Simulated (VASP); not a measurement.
Input:

```
CELL_PARAMETERS angstrom
      3.31754     0.00000     0.00000
     -1.65877     2.87307     0.00000
      0.00000     0.00000    25.00359
ATOMIC_POSITIONS crystal
  Sc 0.66667 0.33333 0.44738
  Sc 0.33333 0.66667 0.34673
  Sc 0.66667 0.33333 0.65327
  Sc 0.33333 0.66667 0.55262
```

Method: PBE GGA, VASP's PBE PAW potentials (set 64) (plane waves; VASP). Settings: PREC = Normal, 400 eV cut-off, 10×10×1 Γ-centred mesh, first-order Methfessel-Paxton smearing of 0.10 eV, potentials Sc_sv.

### Question
Predict the energy per atom (σ→0), band gap (on the k-mesh) with the smallest direct gap where there is one.

### Answer

- band gap (on the k-mesh): none (metal, semimetal or under 0.01 eV)
- energy per atom (σ→0): -5.871 eV/atom

The absolute energy has meaning only against runs of the same code, potentials and settings.

The cell is a thin slab with vacuum, built from Sc (hcp): (001) face.
